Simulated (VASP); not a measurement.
These are PBEsol GGA, VASP's PBE PAW potentials (set 64) (plane waves; VASP) values and carry that method's errors.

Gaps are without spin-orbit coupling.

Task: Order these relaxed crystals by band gap, smallest first: SnS2, P6_3mc (186); PbS, Cmcm (63); KCl, Fm-3m (225); Li2Se, Fm-3m (225).

Result: PbS, Cmcm (63) (0.98 eV), SnS2, P6_3mc (186) (1.25 eV), Li2Se, Fm-3m (225) (2.81 eV), KCl, Fm-3m (225) (5.09 eV)
